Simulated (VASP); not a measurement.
Runs of VASP 6.6.1 on PtF2. Symmetry: Fm-3m, No. 225, cubic system. Conventional cell: a = 5.105 Å, b = 5.105 Å, c = 5.105 Å, α = 90.00°, β = 90.00°, γ = 90.00°. Pt (site symmetry m-3m) has 8 F at 2.21 Å as nearest neighbours. Around F (site symmetry -43m) lie 4 Pt at 2.21 Å. The cell comes from a database or a generator and needn't be the stable form of this composition.

```csv
level,potentials or basis,spin,U,fixed moment (μB),gap on the mesh (eV),pressure (GPa),moment (μB)
LDA+U,"VASP PAW LDA potentials, release 64 (Pt, F)","collinear, ferromagnetic start",Pt d U = 4 eV,-,none,18.3,(a)
PBE,"VASP PAW PBE potentials, release 64 (Pt, F)","collinear, ferromagnetic start",-,-,none,36.7,1.36
PBE+U,"VASP PAW PBE potentials, release 64 (Pt, F)","collinear, ferromagnetic start",Pt d U = 3 eV,-,none,35.8,2.01
PBE+U,"VASP PAW PBE potentials, release 64 (Pt, F)","collinear, random start",Pt d U = 3 eV,-,none,35.8,2.01
PBE,"VASP PAW PBE potentials, release 64 (Pt, F)","collinear, random start",-,-,none,36.7,1.36
PBE+U,"VASP PAW PBE potentials, release 64 (Pt, F)","collinear, ferromagnetic start",Pt d U = 3 eV,1,-,32.0,1.00
```

Alike in all rows: task single point; cell as given; k mesh 6 × 6 × 6; cutoff (eV) 520; smearing gaussian 0.05 eV.

Estimate the missing entries.

(a) 2.00.

Caveats: the pressure on the cell as given is tens of GPa (some runs); the total moment is fixed, so each spin has its own Fermi level (some runs).

A k mesh can miss the band edges, and the runs leave out spin-orbit coupling on Pt.

A gap of «none» marks a metal or a gap under the smearing width.

Wall-clock times with 3 atoms in the input: LDA+U single point, 17 s; PBE+U single point (3 runs), 24 to 34 s each; PBE single point (2 runs), 43 to 50 s each. They ran on one MPI rank of AMD EPYC 7R43 (Zen 3). Launch command: `mpirun -np 1 vasp_std > vasp.out`. The times give a sense of scale, and aren't a controlled comparison. The hosts were shared with other jobs, which can slow a run.
